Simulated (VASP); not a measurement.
# Zn3Pb (P6_3/mmc) in VASP: single point with r2SCAN

Aim: the single point of Zn3Pb with r2SCAN.

Everything below comes from runs of VASP 6.6.1. Logs are shortened: lines on timing, memory, paths and dates and some standing lists are left out, and cuts for length are marked.

## (1) The cell of the first run

It takes space group P6_3/mmc (No. 194, hexagonal). Conventional cell: a = 6.635 Å, b = 6.635 Å, c = 4.162 Å, α = 90.00°, β = 90.00°, γ = 120.00°. Pb (site symmetry -6m2) has 12 Zn at 3.06 to 3.33 Å within 4.0 Å. Within 3.5 Å of Zn (site symmetry mm2) lie 6 Zn at 2.62 to 2.75 Å and 4 Pb at 3.06 to 3.33 Å.

## (2) Single point, r2SCAN

POSCAR

```
Zn3Pb
1.0
    6.6348466573      0.0000000000      0.0000000000
   -3.3174233287      5.7459457555      0.0000000000
    0.0000000000      0.0000000000      4.1622758633
Pb Zn
2 6
Direct
    0.3333333333      0.6666666667      0.7500000000
    0.6666666667      0.3333333333      0.2500000000
    0.1379268966      0.2758537932      0.2500000000
    0.1379268966      0.8620731034      0.2500000000
    0.7241462068      0.8620731034      0.2500000000
    0.8620731034      0.7241462068      0.7500000000
    0.8620731034      0.1379268966      0.7500000000
    0.2758537932      0.1379268966      0.7500000000
```

INCAR.step1

```
SYSTEM = Zn3Pb
  PREC = Accurate
  ENCUT = 520
  ISMEAR = -1
  SIGMA = 0.05
  LREAL = .FALSE.
  LASPH = .TRUE.
  NELM = 60
  NBANDS = 60
  GGA = PE
  ALGO = Normal
  EDIFF = 1E-4
  LWAVE = .TRUE.
  LCHARG = .FALSE.
```

INCAR.step2

```
SYSTEM = Zn3Pb
  PREC = Accurate
  ENCUT = 520
  EDIFF = 1E-6
  ISMEAR = -1
  SIGMA = 0.05
  LREAL = .FALSE.
  LASPH = .TRUE.
  NELM = 60
  ALGO = Normal
  ISIF = 2
  LWAVE = .FALSE.
  LCHARG = .FALSE.
  METAGGA = R2SCAN
  LMIXTAU = .TRUE.
  NBANDS = 60
  ISTART = 1
```

KPOINTS

```
Automatic mesh
0
G
  5 5 6
  0 0 0
```

Potentials or basis: VASP PAW PBE potentials, release 64 (Pb_d, Zn).

Command:

```bash
cat potpaw_PBE.64/Pb_d/POTCAR potpaw_PBE.64/Zn/POTCAR > POTCAR
cp INCAR.step1 INCAR
mpirun -np 1 vasp_std > vasp.out
cp INCAR.step2 INCAR
mpirun -np 1 vasp_std > vasp.out
```

OUTCAR:

```text
SYSTEM = Zn3Pb
   PREC = Accurate
   ENCUT = 520
   EDIFF = 1E-6
   ISMEAR = -1
   LREAL = .FALSE.
   LASPH = .TRUE.
   NELM = 60
   ISIF = 2
   METAGGA = R2SCAN
   ISTART = 1

 ion  position               nearest neighbor table
   1  0.333  0.667  0.750-   4 3.06   4 3.06   5 3.06   5 3.06   3 3.06   3 3.06   6 3.33   8 3.33
                             7 3.33   7 3.33   6 3.33   8 3.33
   2  0.667  0.333  0.250-   7 3.06   7 3.06   8 3.06   8 3.06   6 3.06   6 3.06   3 3.33   5 3.33
                             4 3.33   4 3.33   3 3.33   5 3.33
   3  0.138  0.276  0.250-   7 2.62   7 2.62   8 2.62   8 2.62   5 2.75   4 2.75   1 3.06   1 3.06
                             2 3.33   2 3.33
   4  0.138  0.862  0.250-   6 2.62   6 2.62   8 2.62   8 2.62   5 2.75   3 2.75   1 3.06   1 3.06
                             2 3.33   2 3.33
   5  0.724  0.862  0.250-   6 2.62   6 2.62   7 2.62   7 2.62   4 2.75   3 2.75   1 3.06   1 3.06
                             2 3.33   2 3.33
   6  0.862  0.724  0.750-   4 2.62   4 2.62   5 2.62   5 2.62   8 2.75   7 2.75   2 3.06   2 3.06
                             1 3.33   1 3.33
   7  0.862  0.138  0.750-   3 2.62   3 2.62   5 2.62   5 2.62   8 2.75   6 2.75   2 3.06   2 3.06
                             1 3.33   1 3.33
   8  0.276  0.138  0.750-   3 2.62   3 2.62   4 2.62   4 2.62   7 2.75   6 2.75   2 3.06   2 3.06
                             1 3.33   1 3.33

  LATTYP: Found a hexagonal cell.
 ALAT       =     6.6348466573
 C/A-ratio  =     0.6273356535

  Lattice vectors:

 A1 = (   6.6348466573,   0.0000000000,   0.0000000000)
 A2 = (  -3.3174233287,   5.7459457555,   0.0000000000)
 A3 = (   0.0000000000,   0.0000000000,   4.1622758633)

Analysis of symmetry for initial positions (statically):
=====================================================================
 Subroutine PRICEL returns:
 Original cell was already a primitive cell.

 Routine SETGRP: Setting up the symmetry group for a
 hexagonal supercell.

 Subroutine GETGRP returns: Found 24 space group operations
 (whereof 12 operations were pure point group operations)
 out of a pool of 24 trial point group operations.

The static configuration has the point symmetry D_3d.
 The point group associated with its full space group is D_6h.

Analysis of symmetry for dynamics (positions and initial velocities):
=====================================================================
 Subroutine PRICEL returns:
 Original cell was already a primitive cell.

 Routine SETGRP: Setting up the symmetry group for a
 hexagonal supercell.

 Subroutine GETGRP returns: Found 24 space group operations
 (whereof 12 operations were pure point group operations)
 out of a pool of 24 trial point group operations.

The dynamic configuration has the point symmetry D_3d.
 The point group associated with its full space group is D_6h.

 Subroutine INISYM returns: Found 24 space group operations
 (whereof 12 operations are pure point group operations),
 and found     1 'primitive' translations

----------------------------------------------------------------------------------------

                                     Primitive cell

  volume of cell :     158.6804

  direct lattice vectors                    reciprocal lattice vectors
     6.634846657  0.000000000  0.000000000     0.150719384  0.087017877  0.000000000
    -3.317423329  5.745945756  0.000000000     0.000000000  0.174035754  0.000000000
     0.000000000  0.000000000  4.162275863     0.000000000  0.000000000  0.240253177

  length of vectors
     6.634846657  6.634846657  4.162275863     0.174035754  0.174035754  0.240253177

  position of ions in fractional coordinates (direct lattice)
     0.333333333  0.666666667  0.750000000
     0.666666667  0.333333333  0.250000000
     0.137926897  0.275853793  0.250000000
     0.137926897  0.862073103  0.250000000
     0.724146207  0.862073103  0.250000000
     0.862073103  0.724146207  0.750000000
     0.862073103  0.137926897  0.750000000
     0.275853793  0.137926897  0.750000000

  ion indices of the primitive-cell ions
   primitive index   ion index
                 1           1
                 2           2
                 3           3
                 4           4
                 5           5
                 6           6
                 7           7
                 8           8

----------------------------------------------------------------------------------------

 KPOINTS: Automatic mesh

Automatic generation of k-mesh.
 Grid dimensions read from file:
 generate k-points for:    5    5    6

 Generating k-lattice:

  Cartesian coordinates                     Fractional coordinates (reciprocal lattice)
     0.030143877  0.017403575  0.000000000     0.200000000 -0.000000000  0.000000000
     0.000000000  0.034807151  0.000000000     0.000000000  0.200000000  0.000000000
     0.000000000  0.000000000  0.040042196     0.000000000  0.000000000  0.166666667

  Length of vectors
     0.034807151  0.034807151  0.040042196

  Shift w.r.t. Gamma in fractional coordinates (k-lattice)
     0.000000000  0.000000000  0.000000000

 Subroutine IBZKPT returns following result:
 ===========================================

 Found     20 irreducible k-points:

 Following reciprocal coordinates:
            Coordinates               Weight
  0.000000  0.000000  0.000000      1.000000
  0.200000 -0.000000  0.000000      6.000000
  0.400000 -0.000000  0.000000      6.000000
  0.200000  0.200000  0.000000      6.000000
  0.400000  0.200000  0.000000      6.000000
  0.000000  0.000000  0.166667      2.000000
[... 12 lines left out ...]
  0.200000  0.200000  0.500000      6.000000
  0.400000  0.200000  0.500000      6.000000
   k-points           NKPTS =     20   k-points in BZ     NKDIM =     20   number of bands    NBANDS=     60
   number of dos      NEDOS =    301   number of ions     NIONS =      8
   total plane-waves  NPLWV =  80000
   dimension x,y,z NGX =    50 NGY =   50 NGZ =   32
   dimension x,y,z NGXF=   100 NGYF=  100 NGZF=   64
   ions per type =               2   6
   NGX,Y,Z   is equivalent  to a cutoff of  12.53, 12.53, 12.78 a.u.
   NGXF,Y,Z  is equivalent  to a cutoff of  25.06, 25.06, 25.56 a.u.
 SYSTEM =  Zn3Pb
   PREC   = accura    normal or accurate (medium, high low for compatibility)
   ISTART =      1    job   : 0-new  1-cont  2-samecut
   ICHARG =      0    charge: 1-file 2-atom 10-const
   ISPIN  =      1    spin polarized calculation?
   LNONCOLLINEAR =      F non collinear calculations
   LSORBIT =      F    spin-orbit coupling
   LASPH  =      T    aspherical Exc in radial PAW
   ENCUT  =  520.0 eV  38.22 Ry    6.18 a.u.  12.34 12.34  7.74*2*pi/ulx,y,z
   NELM   =     60;   NELMIN=  2; NELMDL=  0     # of ELM steps
   EDIFF  = 0.1E-05   stopping-criterion for ELM
   LREAL  =      F    real-space projection
   EDIFFG = 0.1E-04   stopping-criterion for IOM
   NSW    =      0    number of steps for IOM
   IBRION =     -1    ionic relax: 0-MD 1-quasi-New 2-CG
   NFREE  =      0    steps in history (QN), initial steepest desc. (CG)
   ISIF   =      2    stress and relaxation
   ISYM   =      2    0-nonsym 1-usesym 2-fastsym
   POTIM  = 0.5000    time-step for ionic-motion
   TEBEG  =    0.0;   TEEND  =   0.0 temperature during run
   PSTRESS=    0.0 pullay stress
   NELECT =     100.0000    total number of electrons
   NUPDOWN=      -1.0000    fix difference up-down
   EMIN   =  10.00;   EMAX   =-10.00  energy-range for DOS
   EFERMI =   0.00;   METHOD = LEGACY
   ISMEAR =    -1;   SIGMA  =   0.05  broadening in eV -4-tet -1-fermi 0-gaus
   EFERMI_NEDOS =   21; number of points for ismear=-14 and -15
   IALGO  =     38    algorithm
   IMIX   =      4    mixing-type and parameters
     AMIX     =   0.40;   BMIX     =  1.00
     AMIX_MAG =   1.60;   BMIX_MAG =  1.00
  volume/ion in A,a.u.               =      19.84       133.85
  Fermi-wavevector in a.u.,A,eV,Ry     =   1.403569  2.652361 26.803555  1.970006
  Thomas-Fermi vector in A             =   2.526218
   LORBIT       =      0    0 simple, 1 ext, 2 COOP (PROOUT), +10 PAW based schemes
   METAGGA = R2SCAN    functional components
   LHFCALC =     F    Hartree Fock is set to
   AEXX    =    0.0000 exact exchange contribution
   IVDW    =     0    specifies the selected vdW correction
   LEPSILON=     F    determine dielectric tensor
   LRPA    =     F    only Hartree local field effects (RPA)
 non-spin polarized calculation
  energy-cutoff  :      520.00
  volume of cell :      158.68
 maximum number of plane-waves:      4311
 NGX is ok and might be reduce to    50
   NGX = 25   NGY = 25   NGZ = 15

 number of electron      99.9999955 magnetization

 Free energy of the ion-electron system (eV)
  ---------------------------------------------------
  ext. energy  EPLUGINS =         0.00000000
  ---------------------------------------------------
  free energy    TOTEN  =      -164.65028220 eV

  energy without entropy =     -164.63393510  energy(sigma->0) =     -164.64210865

 E-fermi :   4.3498     XC(G=0): -11.6405

 val. band max:        4.3208045195   @ k =   0.2000  -0.0000   0.1667
 cond. band min:       4.3892146063   @ k =   0.0000   0.0000   0.1667
 fundamental gap:      0.0684100868
 Fermi energy:         4.3497811239

 k-point     1 :       0.0000    0.0000    0.0000
  band No.  band energies     occupation
      1     -13.2760      2.00000
      2     -13.2760      2.00000
      3     -13.2752      2.00000
      4     -13.2752      2.00000
      5     -13.2697      2.00000
      6     -13.2585      2.00000
[... 52 lines left out ...]
     59       9.3336      0.00000
     60       9.3338      0.00000

 k-point     2 :       0.2000   -0.0000    0.0000
  band No.  band energies     occupation
      1     -13.2836      2.00000
      2     -13.2831      2.00000
      3     -13.2680      2.00000
      4     -13.2674      2.00000
      5     -13.2666      2.00000
      6     -13.2595      2.00000
[... 1123 lines left out ...]
     59      10.1301      0.00000
     60      10.1301      0.00000

 k-point    20 :       0.4000    0.2000    0.5000
  band No.  band energies     occupation
      1     -13.2823      2.00000
      2     -13.2823      2.00000
      3     -13.2729      2.00000
      4     -13.2729      2.00000
      5     -13.2713      2.00000
      6     -13.2713      2.00000
[... 52 lines left out ...]
     59       8.9332      0.00000
     60       8.9332      0.00000

------------------------ aborting loop because EDIFF is reached ----------------------------------------

  FORCE on cell =-STRESS in cart. coord.  units (eV):
  Direction    XX          YY          ZZ          XY          YZ          ZX
  --------------------------------------------------------------------------------------
  -------------------------------------------------------------------------------------
  Total        0.1813198      0.1813198      0.1372447     -0.0000000      0.0000000     -0.0000000
  in kB        1.8307645      1.8307645      1.3857439     -0.0000000      0.0000000     -0.0000000
  external PRESSURE =       1.6824243 kB  Pullay stress =       0.0000000 kB

 VOLUME and BASIS-vectors are now :
 -----------------------------------------------------------------------------
  energy-cutoff  :      520.00
  volume of cell :      158.68
      direct lattice vectors                 reciprocal lattice vectors
     6.634846657  0.000000000  0.000000000     0.150719384  0.087017877  0.000000000
    -3.317423329  5.745945756  0.000000000     0.000000000  0.174035754  0.000000000
     0.000000000  0.000000000  4.162275863     0.000000000  0.000000000  0.240253177

 POSITION                                       TOTAL-FORCE (eV/Angst)
 -----------------------------------------------------------------------------------
     -0.00000      3.83063      3.12171        -0.000000      0.000000      0.000000
      3.31742      1.91532      1.04057         0.000000      0.000000      0.000000
     -0.00000      1.58504      1.04057         0.000000     -0.007591      0.000000
     -1.94474      4.95343      1.04057        -0.006574      0.003795     -0.000000
      1.94474      4.95343      1.04057         0.006574      0.003795      0.000000
      3.31742      4.16090      3.12171        -0.000000      0.007591     -0.000000
      5.26216      0.79252      3.12171         0.006574     -0.003795      0.000000
      1.37269      0.79252      3.12171        -0.006574     -0.003795      0.000000
 -----------------------------------------------------------------------------------
    total drift:                               -0.000000      0.000000     -0.000000

  FREE ENERGIE OF THE ION-ELECTRON SYSTEM (eV)
  ---------------------------------------------------
  free  energy   TOTEN  =      -164.6502821986 eV

  energy  without entropy=     -164.6339351050  energy(sigma->0) =     -164.64210865
```

Run time: 16 min. Hardware: 1 thread of AMD EPYC 7R43 (Zen 3), shared host; peak memory 0.35 GiB.

What came out:

| Property | Result |
| --- | --- |
| Free energy | -164.6503 eV |
| Pressure | 0.2 GPa |
| Largest force | 0.008 eV/Å |
| Band gap on the k mesh | zero (bands 50 and 51 overlap by 3.73 eV) |

Forces on the atoms (eV/Å):
```
Pb   0.000  0.000  0.000
Pb   0.000  0.000  0.000
Zn   0.000 -0.008  0.000
Zn  -0.007  0.004  0.000
Zn   0.007  0.004  0.000
Zn   0.000  0.008  0.000
Zn   0.007 -0.004  0.000
Zn  -0.007 -0.004  0.000
```

Levels at points of the mesh, in eV from the Fermi level:
```csv
k point,band 48,band 49,band 50,band 51,band 52,band 53
"(0.00, 0.00, 0.00)",-1.69,0.99,2.60,2.61,3.12,3.12
"(0.00, 0.00, 0.50)",-3.30,-2.74,-2.74,-1.12,-1.12,-1.12
```

Caveat: the PAW data sets were made with another functional, which shifts forces and pressure a little; spin-orbit coupling is left out, which moves the levels of the heavy elements.

The gap in the log of VASP goes by the Fermi energy; the results here count the filled bands.